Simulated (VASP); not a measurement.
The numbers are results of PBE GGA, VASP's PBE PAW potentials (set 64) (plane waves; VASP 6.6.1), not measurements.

VASP input:

INCAR:
```
! general
SYSTEM =WS
PREC   =Accurate
ENCUT  =400   ! plane-wave cut-off (eV)
LREAL  =.False.
LASPH  =.True.   ! aspherical one-centre terms
ICHARG =11   ! fixed density

! electronic loop
EDIFF  =1E-7
NELM   =100
ALGO   =Normal   ! blocked Davidson
LMAXMIX=6   ! l cut-off of mixed one-centre charges

! smearing
ISMEAR =0   ! Gaussian
SIGMA  =0.05   ! width (eV)

! functional
GGA    =PE   ! PBE

! output
LWAVE  =.False.
LCHARG =.False.
LORBIT =11   ! lm-projected
```

### POSCAR
```
WS
1
    3.0093148353     0.0000000000     0.0000000000
    0.0000000000     3.0093148353     0.0000000000
    0.0000000000     0.0000000000     3.0093148353
W S
1 1
Direct
  0.0000000000   0.0000000000   0.0000000000
  0.5000000000   0.5000000000   0.5000000000
```

### KPOINTS
```
k-points along high-symmetry lines
15
Line-mode
Reciprocal
  0.000000   0.000000   0.000000 ! GAMMA
  0.000000   0.500000   0.000000 ! X

  0.000000   0.500000   0.000000 ! X
  0.500000   0.500000   0.000000 ! M

  0.500000   0.500000   0.000000 ! M
  0.000000   0.000000   0.000000 ! GAMMA

  0.000000   0.000000   0.000000 ! GAMMA
  0.500000   0.500000   0.500000 ! R

  0.500000   0.500000   0.500000 ! R
  0.000000   0.500000   0.000000 ! X

  0.500000   0.500000   0.500000 ! R
  0.500000   0.500000   0.000000 ! M
```

POTCAR, in this order: W_sv S (PBE.64 set). Program: vasp_std. Read from the step before: CHGCAR.

The run wrote:

OSZICAR:
```
       N       E                     dE             d eps       ncg     rms          rms(c)
DAV:   1     0.117761304536E+03    0.11776E+03   -0.92773E+03  2528   0.129E+03
DAV:   2    -0.123055058931E+02   -0.13007E+03   -0.12665E+03  2934   0.337E+02
DAV:   3    -0.162737295456E+02   -0.39682E+01   -0.39057E+01  3080   0.548E+01
DAV:   4    -0.163109524521E+02   -0.37223E-01   -0.37211E-01  2724   0.583E+00
DAV:   5    -0.163113999223E+02   -0.44747E-03   -0.44746E-03  3012   0.638E-01
DAV:   6    -0.163114084567E+02   -0.85344E-05   -0.85345E-05  2832   0.902E-02
DAV:   7    -0.163114086647E+02   -0.20804E-06   -0.20792E-06  3012   0.134E-02
DAV:   8    -0.163114086695E+02   -0.47212E-08   -0.53341E-08  1954   0.226E-03
   1 F= -.16311409E+02 E0= -.16310708E+02  d E =-.140134E-02
```

OUTCAR:
```
 val. band max:       13.2815988083   @ k =   0.4286   0.5000   0.0000

 cond. band min:      13.3669554475   @ k =   0.2500   0.2500   0.2500



 k-point     1 :       0.0000    0.0000    0.0000
  band No.  band energies     occupation
      1     -61.8116      2.00000
      2     -25.8994      2.00000
      3     -25.8994      2.00000
      4     -25.8994      2.00000
      5      -4.9868      2.00000
      6       8.0639      2.00000
      7       8.0639      2.00000
      8       9.7364      2.00000
      9       9.7364      2.00000
     10       9.7364      2.00000
     11      13.7990      0.00000
     12      13.7990      0.00000
     13      13.7990      0.00000
     14      14.9543      0.00000

 k-point     2 :       0.0000    0.0357    0.0000
  band No.  band energies     occupation
      1     -61.8114      2.00000
      2     -25.9047      2.00000
      3     -25.8989      2.00000
      4     -25.8989      2.00000
      5      -4.9662      2.00000
      6       7.9749      2.00000
      7       8.0768      2.00000
      8       9.7044      2.00000
      9       9.7044      2.00000
     10       9.7594      2.00000
     11      13.8064      0.00000
     12      13.8377      0.00000
     13      13.8377      0.00000
     14      15.0562      0.00000

 k-point     3 :       0.0000    0.0714    0.0000
  band No.  band energies     occupation
      1     -61.8107      2.00000
      2     -25.9204      2.00000
      3     -25.8974      2.00000
      4     -25.8974      2.00000
      5      -4.9047      2.00000
      6       7.7121      2.00000
      7       8.1150      2.00000
      8       9.6126      2.00000
      9       9.6126      2.00000
     10       9.8461      2.00000
     11      13.8283      0.00000
     12      13.9501      0.00000
     13      13.9501      0.00000
     14      15.3369      0.00000

 k-point     4 :       0.0000    0.1071    0.0000
  band No.  band energies     occupation
      1     -61.8096      2.00000
...
```

The density is held fixed in this step, so its total energy and stress have no physical meaning. The bands are those of a metal: the "val. band max" and "cond. band min" lines give only the highest filled and lowest empty levels among the sampled k-points, not the edges of a gap. Unless said otherwise, spin-orbit coupling is left out, though it shifts the bands of the heavy elements here.

The structure was generated: WS was put into the CsCl type type (Pm-3m), which need not be its known phase. It was relaxed first, which changed the volume by -35 %.
